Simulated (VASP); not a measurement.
Method: PBE GGA, VASP's PBE PAW potentials (set 64) (plane waves; VASP).

VASP input:

INCAR:
```
# general
SYSTEM =Ta(211) slab
PREC   =Normal
ENCUT  =400   # plane-wave cut-off (eV)
LREAL  =F   # projection in real space or not
LASPH  =T   # aspherical one-centre terms

# electronic loop
EDIFF  =1E-5   # SCF stop (eV)
NELM   =100   # most electronic steps
NELMIN =4
ALGO   =Normal
LMAXMIX=6   # l cut-off of mixed one-centre charges

# smearing
ISMEAR =1   # Methfessel-Paxton
SIGMA  =0.1   # width (eV)

# functional
GGA    =PE

# ions
IBRION =2   # conjugate gradients
NSW    =50   # most ionic steps
ISIF   =2   # forces and stress, cell fixed
EDIFFG =-0.03   # ionic stop

# output
LWAVE  =T
LCHARG =F

# other
LDIPOL =T
IDIPOL =3
DIPOL  =0.5 0.5 0.5
```

**POSCAR**
```
Ta(211) slab
1
    2.8748835831     0.0000000000    -0.0000000000
    0.0000000000     4.6946652028    -0.0000000000
    0.0000000000    -0.0000000000    24.5758564282
Ta
7
Direct
  0.5000000000   0.5000000000   0.3345650000
  0.8333330000   0.0000000000   0.3897100000
  0.1666670000   0.5000000000   0.4448550000
  0.5000000000   0.0000000000   0.5000000000
  0.8333330000   0.5000000000   0.5551450000
  0.1666670000   0.0000000000   0.6102900000
  0.5000000000   0.5000000000   0.6654350000
```

### KPOINTS
```
Automatic mesh
0
Gamma
10 6 1
0 0 0
```

POTCAR, in this order: Ta_pv (PBE.64 set). Program: vasp_std.

Output

File OUTCAR:
```
 ion  position               nearest neighbor table
   1  0.500  0.500  0.335-   2 2.87   2 2.87   3 2.87   2 3.32   2 3.32   3 3.32
   2  0.833  0.000  0.390-   1 2.87   1 2.87   3 2.87   3 2.87   4 2.87   3 3.32   3 3.32   1 3.32
                             1 3.32   4 3.32
   3  0.167  0.500  0.445-   4 2.87   4 2.87   2 2.87   2 2.87   1 2.87   5 2.87   2 3.32   2 3.32
                             4 3.32   4 3.32   5 3.32   1 3.32
   4  0.500  0.000  0.500-   3 2.87   5 2.87   3 2.87   5 2.87   2 2.87   6 2.87   3 3.32   3 3.32
                             5 3.32   5 3.32   6 3.32   2 3.32
   5  0.833  0.500  0.555-   4 2.87   4 2.87   6 2.87   6 2.87   7 2.87   3 2.87   6 3.32   6 3.32
                             4 3.32   4 3.32   3 3.32   7 3.32
   6  0.167  0.000  0.610-   7 2.87   7 2.87   5 2.87   5 2.87   4 2.87   5 3.32   5 3.32   7 3.32
                             7 3.32   4 3.32
   7  0.500  0.500  0.665-   6 2.87   6 2.87   5 2.87   6 3.32   6 3.32   5 3.32
  LATTYP: Found a simple orthorhombic cell.
 ALAT       =     2.8748835831
 B/A-ratio  =     1.6329931516
 C/A-ratio  =     8.5484701268
 Subroutine PRICEL returns:
 Original cell was already a primitive cell.
 Subroutine GETGRP returns: Found  4 space group operations
The static configuration has the point symmetry C_2h.
The dynamic configuration has the point symmetry C_2h.
 Subroutine INISYM returns: Found  4 space group operations
 Subroutine IBZKPT returns following result:
 Found     24 irreducible k-points:

 Following reciprocal coordinates:
            Coordinates               Weight
  0.000000  0.000000  0.000000      1.000000
  0.100000  0.000000  0.000000      2.000000
  0.200000  0.000000  0.000000      2.000000
  0.300000  0.000000  0.000000      2.000000
  0.400000  0.000000  0.000000      2.000000
  0.500000  0.000000  0.000000      1.000000
  0.000000  0.166667  0.000000      2.000000
  0.100000  0.166667  0.000000      4.000000
  0.200000  0.166667  0.000000      4.000000
  0.300000  0.166667  0.000000      4.000000
  0.400000  0.166667  0.000000      4.000000
  0.500000  0.166667  0.000000      2.000000
  0.000000  0.333333  0.000000      2.000000
  0.100000  0.333333  0.000000      4.000000
  0.200000  0.333333  0.000000      4.000000
  0.300000  0.333333  0.000000      4.000000
  0.400000  0.333333  0.000000      4.000000
  0.500000  0.333333  0.000000      2.000000
  0.000000  0.500000  0.000000      1.000000
  0.100000  0.500000  0.000000      2.000000
  0.200000  0.500000  0.000000      2.000000
  0.300000  0.500000  0.000000      2.000000
  0.400000  0.500000  0.000000      2.000000
  0.500000  0.500000  0.000000      1.000000
   k-points           NKPTS =     24   k-points in BZ     NKDIM =     24   number of bands    NBANDS=     46
   number of dos      NEDOS =    301   number of ions     NIONS =      7
   total plane-waves  NPLWV =  40320
   dimension x,y,z NGX =    14 NGY =   24 NGZ =  120
   dimension x,y,z NGXF=    28 NGYF=   48 NGZF=  240
   ions per type =               7
   PREC   = normal    normal or accurate (medium, high low for compatibility)
   ISTART =      0    job   : 0-new  1-cont  2-samecut
   ICHARG =      2    charge: 1-file 2-atom 10-const
   ISPIN  =      1    spin polarized calculation?
   LNONCOLLINEAR =      F non collinear calculations
   LSORBIT =      F    spin-orbit coupling
   INIWAV =      1    electr: 0-lowe 1-rand  2-diag
   ENCUT  =  400.0 eV  29.40 Ry    5.42 a.u.   4.69  7.66 40.08*2*pi/ulx,y,z
   NELM   =    100;   NELMIN=  4; NELMDL= -5     # of ELM steps
   EDIFF  = 0.1E-04   stopping-criterion for ELM
   LREAL  =      F    real-space projection
   NLSPLINE    = F    spline interpolate recip. space projectors
   LMAXMIX     =    6 max onsite mixed and CHGCAR
   VOSKOWN=      0    Vosko Wilk Nusair interpolation
   EDIFFG = -.3E-01   stopping-criterion for IOM
   NSW    =     50    number of steps for IOM
   NBLOCK =      1;   KBLOCK =     50    inner block; outer block
...
```

File OSZICAR:
```
...
DAV:   6    -0.780857355395E+02    0.28842E-04   -0.26634E-04  2768   0.113E-01    0.169E-02
DAV:   7    -0.780857346098E+02    0.92977E-06   -0.21684E-05  1792   0.303E-02
   9 F= -.78085735E+02 E0= -.78083210E+02  d E =-.238544E-02
       N       E                     dE             d eps       ncg     rms          rms(c)
DAV:   1    -0.780691019525E+02    0.16634E-01   -0.33346E+00  2208   0.107E+01    0.313E-01
DAV:   2    -0.780877668003E+02   -0.18665E-01   -0.20885E-01  2372   0.280E+00    0.202E-01
DAV:   3    -0.780890620731E+02   -0.12953E-02   -0.25899E-02  2960   0.936E-01    0.264E-01
DAV:   4    -0.780869825190E+02    0.20796E-02   -0.76055E-03  2970   0.540E-01    0.783E-02
DAV:   5    -0.780870489570E+02   -0.66438E-04   -0.12240E-03  2976   0.220E-01    0.598E-02
DAV:   6    -0.780869929748E+02    0.55982E-04   -0.47615E-04  2936   0.149E-01    0.216E-02
DAV:   7    -0.780869920942E+02    0.88054E-06   -0.34727E-05  2150   0.334E-02
  10 F= -.78086992E+02 E0= -.78084650E+02  d E =-.364292E-02
       N       E                     dE             d eps       ncg     rms          rms(c)
DAV:   1    -0.780717445223E+02    0.15248E-01   -0.31954E+00  2208   0.103E+01    0.306E-01
DAV:   2    -0.780925375573E+02   -0.20793E-01   -0.21298E-01  2472   0.277E+00    0.344E-01
DAV:   3    -0.780899729566E+02    0.25646E-02   -0.36172E-02  2968   0.116E+00    0.202E-01
DAV:   4    -0.780888582335E+02    0.11147E-02   -0.48477E-03  2876   0.407E-01    0.712E-02
DAV:   5    -0.780889221626E+02   -0.63929E-04   -0.85168E-04  3104   0.184E-01    0.508E-02
DAV:   6    -0.780888922628E+02    0.29900E-04   -0.44175E-04  2914   0.138E-01    0.183E-02
DAV:   7    -0.780888893186E+02    0.29442E-05   -0.69194E-05  2404   0.582E-02
  11 F= -.78088889E+02 E0= -.78086686E+02  d E =-.189722E-02
       N       E                     dE             d eps       ncg     rms          rms(c)
DAV:   1    -0.780868630270E+02    0.20292E-02   -0.41062E-01  2220   0.368E+00    0.110E-01
DAV:   2    -0.780895741701E+02   -0.27111E-02   -0.27577E-02  2514   0.997E-01    0.128E-01
DAV:   3    -0.780891924480E+02    0.38172E-03   -0.47292E-03  2968   0.421E-01    0.715E-02
DAV:   4    -0.780890591182E+02    0.13333E-03   -0.58552E-04  2890   0.142E-01    0.254E-02
DAV:   5    -0.780890686995E+02   -0.95814E-05   -0.10543E-04  2712   0.633E-02    0.178E-02
DAV:   6    -0.780890659311E+02    0.27685E-05   -0.55410E-05  2290   0.494E-02
  12 F= -.78089066E+02 E0= -.78086922E+02  d E =-.207384E-02
       N       E                     dE             d eps       ncg     rms          rms(c)
DAV:   1    -0.780828274883E+02    0.62412E-02   -0.14073E+00  2208   0.687E+00    0.183E-01
DAV:   2    -0.780906124659E+02   -0.77850E-02   -0.85725E-02  2286   0.178E+00    0.136E-01
DAV:   3    -0.780910944406E+02   -0.48197E-03   -0.10312E-02  2944   0.568E-01    0.147E-01
DAV:   4    -0.780903473194E+02    0.74712E-03   -0.29509E-03  2984   0.302E-01    0.471E-02
DAV:   5    -0.780903702869E+02   -0.22968E-04   -0.24993E-04  3090   0.886E-02    0.243E-02
DAV:   6    -0.780903657138E+02    0.45731E-05   -0.92612E-05  2506   0.663E-02
  13 F= -.78090366E+02 E0= -.78088323E+02  d E =-.129978E-02
       N       E                     dE             d eps       ncg     rms          rms(c)
DAV:   1    -0.780236169097E+02    0.66753E-01   -0.12672E+01  2208   0.206E+01    0.537E-01
DAV:   2    -0.780927900355E+02   -0.69173E-01   -0.76799E-01  2268   0.531E+00    0.352E-01
DAV:   3    -0.780987380396E+02   -0.59480E-02   -0.83234E-02  2946   0.157E+00    0.437E-01
DAV:   4    -0.780919710794E+02    0.67670E-02   -0.29485E-02  2968   0.893E-01    0.140E-01
DAV:   5    -0.780921365095E+02   -0.16543E-03   -0.21022E-03  3074   0.248E-01    0.717E-02
DAV:   6    -0.780921111238E+02    0.25386E-04   -0.75603E-04  2914   0.188E-01    0.337E-02
DAV:   7    -0.780920955144E+02    0.15609E-04   -0.26820E-04  2536   0.106E-01    0.181E-02
DAV:   8    -0.780920912144E+02    0.43000E-05   -0.73713E-05  2388   0.595E-02
  14 F= -.78092091E+02 E0= -.78090561E+02  d E =-.302528E-02
       N       E                     dE             d eps       ncg     rms          rms(c)
DAV:   1    -0.780911621555E+02    0.93336E-03   -0.17047E-01  2220   0.239E+00    0.633E-02
DAV:   2    -0.780921142028E+02   -0.95205E-03   -0.10438E-02  2286   0.618E-01    0.474E-02
DAV:   3    -0.780921664546E+02   -0.52252E-04   -0.12810E-03  2952   0.194E-01    0.504E-02
DAV:   4    -0.780920809689E+02    0.85486E-04   -0.36440E-04  2642   0.105E-01    0.159E-02
DAV:   5    -0.780920843428E+02   -0.33739E-05   -0.25759E-05  1920   0.309E-02
  15 F= -.78092084E+02 E0= -.78090485E+02  d E =-.301841E-02
       N       E                     dE             d eps       ncg     rms          rms(c)
DAV:   1    -0.780918486650E+02    0.23230E-03   -0.46261E-02  2220   0.125E+00    0.317E-02
DAV:   2    -0.780921053640E+02   -0.25670E-03   -0.28159E-03  2300   0.321E-01    0.241E-02
DAV:   3    -0.780921193300E+02   -0.13966E-04   -0.32812E-04  2898   0.987E-02    0.249E-02
DAV:   4    -0.780920969001E+02    0.22430E-04   -0.89283E-05  2322   0.521E-02    0.794E-03
DAV:   5    -0.780920977743E+02   -0.87417E-06   -0.61930E-06  1362   0.144E-02
  16 F= -.78092098E+02 E0= -.78090532E+02  d E =-.303184E-02
       N       E                     dE             d eps       ncg     rms          rms(c)
DAV:   1    -0.780914077015E+02    0.68920E-03   -0.21055E-01  2208   0.270E+00    0.902E-02
DAV:   2    -0.780930731374E+02   -0.16654E-02   -0.15726E-02  2492   0.765E-01    0.122E-01
DAV:   3    -0.780925520626E+02    0.52107E-03   -0.37934E-03  2874   0.358E-01    0.552E-02
DAV:   4    -0.780925075165E+02    0.44546E-04   -0.25281E-04  2688   0.949E-02    0.205E-02
DAV:   5    -0.780925090551E+02   -0.15385E-05   -0.57167E-05  2448   0.414E-02
  17 F= -.78092509E+02 E0= -.78090987E+02  d E =-.411281E-03
       N       E                     dE             d eps       ncg     rms          rms(c)
DAV:   1    -0.780916703668E+02    0.83715E-03   -0.18651E-01  2208   0.254E+00    0.877E-02
DAV:   2    -0.780930966364E+02   -0.14263E-02   -0.13635E-02  2498   0.712E-01    0.110E-01
DAV:   3    -0.780926998476E+02    0.39679E-03   -0.32300E-03  2882   0.330E-01    0.565E-02
DAV:   4    -0.780926471260E+02    0.52722E-04   -0.25487E-04  2728   0.959E-02    0.200E-02
DAV:   5    -0.780926493983E+02   -0.22724E-05   -0.57286E-05  2488   0.418E-02
  18 F= -.78092649E+02 E0= -.78091171E+02  d E =-.551624E-03
       N       E                     dE             d eps       ncg     rms          rms(c)
DAV:   1    -0.780924366026E+02    0.21052E-03   -0.98747E-02  2208   0.181E+00    0.462E-02
DAV:   2    -0.780929306901E+02   -0.49409E-03   -0.56234E-03  2262   0.455E-01    0.274E-02
DAV:   3    -0.780929768397E+02   -0.46150E-04   -0.52457E-04  2944   0.123E-01    0.390E-02
DAV:   4    -0.780929271077E+02    0.49732E-04   -0.19120E-04  2556   0.777E-02    0.119E-02
DAV:   5    -0.780929284081E+02   -0.13004E-05   -0.10223E-05  1550   0.181E-02
  19 F= -.78092928E+02 E0= -.78091494E+02  d E =-.279010E-03
       N       E                     dE             d eps       ncg     rms          rms(c)
DAV:   1    -0.780890565618E+02    0.38705E-02   -0.88836E-01  2208   0.543E+00    0.137E-01
DAV:   2    -0.780935945144E+02   -0.45380E-02   -0.51061E-02  2268   0.137E+00    0.933E-02
DAV:   3    -0.780938997922E+02   -0.30528E-03   -0.53941E-03  2992   0.404E-01    0.115E-01
DAV:   4    -0.780934667397E+02    0.43305E-03   -0.16307E-03  2980   0.230E-01    0.340E-02
DAV:   5    -0.780934773805E+02   -0.10641E-04   -0.10977E-04  2936   0.526E-02    0.135E-02
DAV:   6    -0.780934762537E+02    0.11267E-05   -0.31220E-05  2108   0.397E-02
  20 F= -.78093476E+02 E0= -.78092175E+02  d E =-.826855E-03
```

File OUTCAR:
```
------------------------ aborting loop because EDIFF is reached ----------------------------------------
  FORCE on cell =-STRESS in cart. coord.  units (eV):
  Direction    XX          YY          ZZ          XY          YZ          ZX
  --------------------------------------------------------------------------------------
  Total       -4.9009701     -4.8401536     -0.1577125      0.0000000      0.0000000      0.2322717
  in kB      -23.6733154    -23.3795516     -0.7618037      0.0000000      0.0000000      1.1219498
  external PRESSURE =     -15.9382236 kB  Pullay stress =       0.0000000 kB
  volume of cell :      331.69
      direct lattice vectors                 reciprocal lattice vectors
     2.874883583  0.000000000  0.000000000     0.347840172  0.000000000  0.000000000
     0.000000000  4.694665203  0.000000000     0.000000000  0.213007735  0.000000000
     0.000000000  0.000000000 24.575856428     0.000000000  0.000000000  0.040690342
 POSITION                                       TOTAL-FORCE (eV/Angst)
 -----------------------------------------------------------------------------------
      1.26301      2.34733      8.38459        -0.012965      0.000000      0.020618
      2.47653      4.69467      9.52823        -0.015596      0.000000     -0.013147
      0.45146      2.34733     10.94004        -0.017779      0.000000      0.002695
      1.43744      0.00000     12.28793         0.000000      0.000000      0.000000
      2.42343      2.34733     13.63582         0.017779     -0.000000     -0.002695
      0.39836      0.00000     15.04763         0.015596      0.000000      0.013147
      1.61187      2.34733     16.19127         0.012965      0.000000     -0.020618
 -----------------------------------------------------------------------------------
    total drift:                                0.000000      0.000000      0.000000
  FREE ENERGIE OF THE ION-ELECTRON SYSTEM (eV)
  ---------------------------------------------------
  free  energy   TOTEN  =       -78.0934762537 eV

  energy  without entropy=      -78.0895719754  energy(sigma->0) =      -78.09217483

 reached required accuracy - stopping structural energy minimisation
```
(Selected blocks of OUTCAR.)

File CONTCAR:
```
Ta(211) slab
   1.00000000000000
     2.8748835830999999    0.0000000000000000    0.0000000000000000
     0.0000000000000000    4.6946652028000004    0.0000000000000000
     0.0000000000000000    0.0000000000000000   24.5758564282000016
  Ta
     7
Direct
     0.4393267432374304    0.5000000000000000    0.3411717581368501
     0.8614353368114290    1.0000000000000000    0.3877069191647238
     0.1570352640023060    0.5000000000000000    0.4451538493246509
     0.5000000000000000    0.0000000000000000    0.5000000000000000
     0.8429647359976938    0.5000000000000000    0.5548461506753493
     0.1385646631885711    0.0000000000000000    0.6122930808352761
     0.5606732567625695    0.5000000000000000    0.6588282418631498
```

The cell is a thin slab with vacuum, built from Ta (bcc): (211) face.
